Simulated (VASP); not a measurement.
# Sc3Zn2Sn3 (a cell with a defect) in VASP: further runs

One crystal, Sc3Zn2Sn3 (a cell with a defect), is run at these levels: PBE; tasks: single point.

Everything below comes from runs of VASP 6.6.1. Logs are shortened: lines on timing, memory, paths and dates and some standing lists are left out, and cuts for length are marked.

**1. Starting point**

The cell holds a defect, 8 atoms: a = 4.745 Å, b = 4.782 Å, c = 10.580 Å, α = 90.51°, β = 90.33°, γ = 60.50°.

The cell was built by a generator and needn't be a form met in nature.

**2. Single point, PBE**

Contents of INCAR:

```
PREC     = Accurate       # precision mode
ENCUT    = 520            # plane-wave cutoff, eV
EDIFF    = 1E-6           # SCF threshold, eV
ISMEAR   = 0              # smearing method
SIGMA    = 0.1            # smearing width, eV
LREAL    = F              # projectors in reciprocal space
LASPH    = T              # aspherical terms in the spheres
NELM     = 100            # most SCF steps
ALGO     = Fast           # electronic algorithm
ISIF     = 2              # what is computed and relaxed
LWAVE    = F              # write WAVECAR
LCHARG   = T              # write CHGCAR
GGA      = PE             # functional
LELF     = T              # ELF
LVHAR    = T            
NBANDS   = 60             # bands
```

Contents of KPOINTS:

```
regular mesh
0
Gamma
  4 4 2
```

Contents of POSCAR:

```
Sc3Zn2Sn3
1.0
    2.3810820000      4.1037420000     -0.0136430000
   -2.4185780000      4.1253900000     -0.0214970000
    0.0171950000     -0.0444190000     10.5803690000
Sn Zn Sc
3 2 3
Direct
    0.9771320880      0.9429370966      0.9954807183
    0.6666717053      0.6653795665      0.3677454980
    0.7013744865      0.6837812139      0.6276845445
    0.9901587049      0.0354947209      0.2921594479
    0.0077827884      0.9766129176      0.7181773555
    0.3163700364      0.2521256092      0.4913319356
    0.3261516439      0.3065675645      0.1729432092
    0.3647018315      0.3135856514      0.8308456707
```

Potentials or basis: VASP PAW PBE potentials, release 64 (Sn_d, Zn, Sc_sv).

Command:

```bash
> cat potpaw_PBE.64/Sn_d/POTCAR potpaw_PBE.64/Zn/POTCAR potpaw_PBE.64/Sc_sv/POTCAR > POTCAR
> mpirun -np 1 vasp_std > vasp.out
```

OUTCAR:

```text
PREC = Accurate
   ENCUT = 520
   EDIFF = 1E-6
   ISMEAR = 0
   LREAL = F
   LASPH = T
   NELM = 100
   ISIF = 2
   GGA = PE

 ion  position               nearest neighbor table
   1  0.977  0.943  0.995-   5 2.95   8 3.09   8 3.16   4 3.17   7 3.26   7 3.29   7 3.47   8 3.59

   2  0.667  0.665  0.368-   4 2.74   3 2.76   6 2.78   4 2.91   4 2.97   6 3.02   7 3.38   6 3.42
                             7 3.42   7 3.53
   3  0.701  0.684  0.628-   5 2.64   2 2.76   6 2.82   6 2.99   5 3.03   5 3.11   8 3.38   8 3.49

   4  0.990  0.035  0.292-   2 2.74   7 2.81   2 2.91   2 2.97   7 3.03   6 3.07   1 3.17
   5  0.008  0.977  0.718-   3 2.64   8 2.91   1 2.95   8 3.02   3 3.03   8 3.08   3 3.11
   6  0.316  0.252  0.491-   2 2.78   3 2.82   3 2.99   2 3.02   4 3.07   7 3.38   2 3.42
   7  0.326  0.307  0.173-   4 2.81   4 3.03   1 3.26   1 3.29   6 3.38   2 3.38   2 3.42   1 3.47
                             2 3.53
   8  0.365  0.314  0.831-   5 2.91   5 3.02   5 3.08   1 3.09   1 3.16   3 3.38   3 3.49   1 3.59

  LATTYP: Found a triclinic cell.
 ALAT       =     4.7821359574
 B/A-ratio  =     0.9921333184
 C/A-ratio  =     2.2125000851
 COS(alpha) =     0.0056911094
 COS(beta)  =     0.0089388081
 COS(gamma) =     0.4923546689

  Lattice vectors:

 A1 = (  -2.4185780000,   4.1253900000,  -0.0214970000)
 A2 = (   2.3810820000,   4.1037420000,  -0.0136430000)
 A3 = (  -0.0171950000,   0.0444190000, -10.5803690000)

Analysis of symmetry for initial positions (statically):
=====================================================================
 Subroutine PRICEL returns:
 Original cell was already a primitive cell.

 Routine SETGRP: Setting up the symmetry group for a
 triclinic supercell.

 Subroutine GETGRP returns: Found  1 space group operations
 (whereof  1 operations were pure point group operations)
 out of a pool of  2 trial point group operations.

The static configuration has the point symmetry C_1 .

Analysis of symmetry for dynamics (positions and initial velocities):
=====================================================================
 Subroutine PRICEL returns:
 Original cell was already a primitive cell.

 Routine SETGRP: Setting up the symmetry group for a
 triclinic supercell.

 Subroutine GETGRP returns: Found  1 space group operations
 (whereof  1 operations were pure point group operations)
 out of a pool of  2 trial point group operations.

The dynamic configuration has the point symmetry C_1 .

 Subroutine INISYM returns: Found  1 space group operations
 (whereof  1 operations are pure point group operations),
 and found     1 'primitive' translations

----------------------------------------------------------------------------------------

                                     Primitive cell

  volume of cell :     208.9380

  direct lattice vectors                    reciprocal lattice vectors
     2.381082000  4.103742000 -0.013643000     0.208900194  0.122472098  0.000174668
    -2.418578000  4.125390000 -0.021497000    -0.207805635  0.120576238  0.000843930
     0.017195000 -0.044419000 10.580369000    -0.000152847  0.000402908  0.094516602

  length of vectors
     4.744516416  4.782135957 10.580476213     0.242154364  0.240255121  0.094517584

  position of ions in fractional coordinates (direct lattice)
     0.977132088  0.942937097  0.995480718
     0.666671705  0.665379567  0.367745498
     0.701374487  0.683781214  0.627684544
     0.990158705  0.035494721  0.292159448
     0.007782788  0.976612918  0.718177356
     0.316370036  0.252125609  0.491331936
     0.326151644  0.306567564  0.172943209
     0.364701831  0.313585651  0.830845671

  ion indices of the primitive-cell ions
   primitive index   ion index
                 1           1
                 2           2
                 3           3
                 4           4
                 5           5
                 6           6
                 7           7
                 8           8

----------------------------------------------------------------------------------------

 KPOINTS: regular mesh

Automatic generation of k-mesh.
 Grid dimensions read from file:
 generate k-points for:    4    4    2

 Generating k-lattice:

  Cartesian coordinates                     Fractional coordinates (reciprocal lattice)
     0.052225048  0.030618024  0.000043667     0.250000000 -0.000000000 -0.000000000
    -0.051951409  0.030144059  0.000210983     0.000000000  0.250000000  0.000000000
    -0.000076423  0.000201454  0.047258301     0.000000000  0.000000000  0.500000000

  Length of vectors
     0.060538591  0.060063780  0.047258792

  Shift w.r.t. Gamma in fractional coordinates (k-lattice)
     0.000000000  0.000000000  0.000000000

 Subroutine IBZKPT returns following result:
 ===========================================

 Found     20 irreducible k-points:

 Following reciprocal coordinates:
            Coordinates               Weight
  0.000000  0.000000  0.000000      1.000000
  0.250000 -0.000000 -0.000000      2.000000
  0.500000 -0.000000 -0.000000      1.000000
  0.000000  0.250000  0.000000      2.000000
  0.250000  0.250000  0.000000      2.000000
  0.500000  0.250000  0.000000      2.000000
[... 12 lines left out ...]
  0.250000  0.500000  0.500000      2.000000
  0.500000  0.500000  0.500000      1.000000
   k-points           NKPTS =     20   k-points in BZ     NKDIM =     20   number of bands    NBANDS=     60
   number of dos      NEDOS =    301   number of ions     NIONS =      8
   total plane-waves  NPLWV = 103680
   dimension x,y,z NGX =    36 NGY =   36 NGZ =   80
   dimension x,y,z NGXF=    72 NGYF=   72 NGZF=  160
   ions per type =               3   2   3
   NGX,Y,Z   is equivalent  to a cutoff of  12.61, 12.52, 12.57 a.u.
   NGXF,Y,Z  is equivalent  to a cutoff of  25.23, 25.03, 25.14 a.u.
 SYSTEM =  unknown system
   PREC   = accura    normal or accurate (medium, high low for compatibility)
   ISTART =      0    job   : 0-new  1-cont  2-samecut
   ICHARG =      2    charge: 1-file 2-atom 10-const
   ISPIN  =      1    spin polarized calculation?
   LNONCOLLINEAR =      F non collinear calculations
   LSORBIT =      F    spin-orbit coupling
   LASPH  =      T    aspherical Exc in radial PAW
   ENCUT  =  520.0 eV  38.22 Ry    6.18 a.u.   8.82  8.89 19.67*2*pi/ulx,y,z
   NELM   =    100;   NELMIN=  2; NELMDL= -5     # of ELM steps
   EDIFF  = 0.1E-05   stopping-criterion for ELM
   LREAL  =      F    real-space projection
   EDIFFG = 0.1E-04   stopping-criterion for IOM
   NSW    =      0    number of steps for IOM
   IBRION =     -1    ionic relax: 0-MD 1-quasi-New 2-CG
   NFREE  =      0    steps in history (QN), initial steepest desc. (CG)
   ISIF   =      2    stress and relaxation
   ISYM   =      2    0-nonsym 1-usesym 2-fastsym
   POTIM  = 0.5000    time-step for ionic-motion
   TEBEG  =    0.0;   TEEND  =   0.0 temperature during run
   PSTRESS=    0.0 pullay stress
   NELECT =      99.0000    total number of electrons
   NUPDOWN=      -1.0000    fix difference up-down
   EMIN   =  10.00;   EMAX   =-10.00  energy-range for DOS
   EFERMI =   0.00;   METHOD = LEGACY
   ISMEAR =     0;   SIGMA  =   0.10  broadening in eV -4-tet -1-fermi 0-gaus
   EFERMI_NEDOS =   21; number of points for ismear=-14 and -15
   IALGO  =     68    algorithm
   IMIX   =      4    mixing-type and parameters
     AMIX     =   0.40;   BMIX     =  1.00
     AMIX_MAG =   1.60;   BMIX_MAG =  1.00
  volume/ion in A,a.u.               =      26.12       176.25
  Fermi-wavevector in a.u.,A,eV,Ry     =   1.276284  2.411827 22.162549  1.628901
  Thomas-Fermi vector in A             =   2.408949
   LORBIT       =      0    0 simple, 1 ext, 2 COOP (PROOUT), +10 PAW based schemes
   GGA     = PE    functional components
   LHFCALC =     F    Hartree Fock is set to
   AEXX    =    0.0000 exact exchange contribution
   IVDW    =     0    specifies the selected vdW correction
   LEPSILON=     F    determine dielectric tensor
   LRPA    =     F    only Hartree local field effects (RPA)
 non-spin polarized calculation
 RMM-DIIS sequential band-by-band and
 Gauss-broadening in eV      SIGMA  =   0.10
  energy-cutoff  :      520.00
  volume of cell :      208.94
 maximum number of plane-waves:      5646
   NGX = 17   NGY = 17   NGZ = 39

 number of electron      99.0000002 magnetization

 Free energy of the ion-electron system (eV)
  ---------------------------------------------------
  ext. energy  EPLUGINS =         0.00000000
  ---------------------------------------------------
  free energy    TOTEN  =       -33.48589704 eV

  energy without entropy =      -33.45153946  energy(sigma->0) =      -33.46871825

 E-fermi :   4.6625     XC(G=0):  -9.6948

 val. band max:        4.6612541044   @ k =   0.2500   0.5000   0.5000
 cond. band min:       4.6836646257   @ k =   0.2500  -0.0000   0.5000
 fundamental gap:      0.0224105213
 Fermi energy:         4.6624516360

 k-point     1 :       0.0000    0.0000    0.0000
  band No.  band energies     occupation
      1     -45.7687      2.00000
      2     -45.7643      2.00000
      3     -45.5615      2.00000
      4     -24.4334      2.00000
      5     -24.4286      2.00000
      6     -24.3929      2.00000
[... 52 lines left out ...]
     59       6.5396      0.00000
     60       7.1668      0.00000

 k-point     2 :       0.2500   -0.0000   -0.0000
  band No.  band energies     occupation
      1     -45.7686      2.00000
      2     -45.7643      2.00000
      3     -45.5614      2.00000
      4     -24.4343      2.00000
      5     -24.4297      2.00000
      6     -24.3945      2.00000
[... 52 lines left out ...]
     59       6.7652      0.00000
     60       6.8341      0.00000

 k-point     3 :       0.5000   -0.0000   -0.0000
  band No.  band energies     occupation
      1     -45.7685      2.00000
      2     -45.7642      2.00000
      3     -45.5613      2.00000
      4     -24.4351      2.00000
      5     -24.4308      2.00000
      6     -24.3962      2.00000
[... 1060 lines left out ...]
     59       6.3460      0.00000
     60       6.7058      0.00000

 k-point    20 :       0.5000    0.5000    0.5000
  band No.  band energies     occupation
      1     -45.7685      2.00000
      2     -45.7642      2.00000
      3     -45.5613      2.00000
      4     -24.4375      2.00000
      5     -24.4302      2.00000
      6     -24.3968      2.00000
[... 52 lines left out ...]
     59       6.3827      0.00000
     60       6.6300      0.00000

------------------------ aborting loop because EDIFF is reached ----------------------------------------

  FORCE on cell =-STRESS in cart. coord.  units (eV):
  Direction    XX          YY          ZZ          XY          YZ          ZX
  --------------------------------------------------------------------------------------
  -------------------------------------------------------------------------------------
  Total       -3.7664848     -6.0219287     -3.2785736     -0.9987467      1.1454659      0.0972373
  in kB      -28.8821366    -46.1773184    -25.1407389     -7.6585838      8.7836547      0.7456347
  external PRESSURE =     -33.4000647 kB  Pullay stress =       0.0000000 kB

 VOLUME and BASIS-vectors are now :
 -----------------------------------------------------------------------------
  energy-cutoff  :      520.00
  volume of cell :      208.94
      direct lattice vectors                 reciprocal lattice vectors
     2.381082000  4.103742000 -0.013643000     0.208900194  0.122472098  0.000174668
    -2.418578000  4.125390000 -0.021497000    -0.207805635  0.120576238  0.000843930
     0.017195000 -0.044419000 10.580369000    -0.000152847  0.000402908  0.094516602

 POSITION                                       TOTAL-FORCE (eV/Angst)
 -----------------------------------------------------------------------------------
      0.06318      7.85566     10.49895        -0.012298      0.311979      0.299526
     -0.01555      5.46446      3.86748         0.364075     -0.574684     -2.336853
      0.02705      5.67124      6.61687         0.502280     -1.000461      2.324441
      2.27683      4.19681      3.07688         0.239098     -0.626445     -0.031627
     -2.33113      4.02895      7.57748         0.049520      0.717335     -0.109586
      0.15197      2.31659      5.18874        -0.940355      1.169267      0.187029
      0.03811      2.59547      1.81876        -0.076781      0.301859     -0.667342
      0.12424      2.75340      8.77894        -0.125540     -0.298850      0.334411
 -----------------------------------------------------------------------------------
    total drift:                               -0.000092     -0.000470      0.002358

  FREE ENERGIE OF THE ION-ELECTRON SYSTEM (eV)
  ---------------------------------------------------
  free  energy   TOTEN  =       -33.4858970364 eV

  energy  without entropy=      -33.4515394623  energy(sigma->0) =      -33.46871825
```

It took 3.8 min on 1 thread of Intel Xeon 6975P-C (Granite Rapids), shared host; peak memory 0.44 GiB.

Results:

```yaml
Free_energy: -33.4859 eV
Pressure: -3.3 GPa
Largest_force: 2.580 eV/Å
Band_gap_on_the_k_mesh: none (metal or under the smearing width)
```

Forces in eV/Å, atoms in the order of the input:
```
Sn  -0.012  0.312  0.300
Sn   0.364 -0.575 -2.337
Sn   0.502 -1.000  2.324
Zn   0.239 -0.626 -0.032
Zn   0.050  0.717 -0.110
Sc  -0.940  1.169  0.187
Sc  -0.077  0.302 -0.667
Sc  -0.126 -0.299  0.334
```

Caveat: the k mesh is coarse (spacing up to 0.38 Å⁻¹), so the values aren't converged.

[end of part 1 of 2]
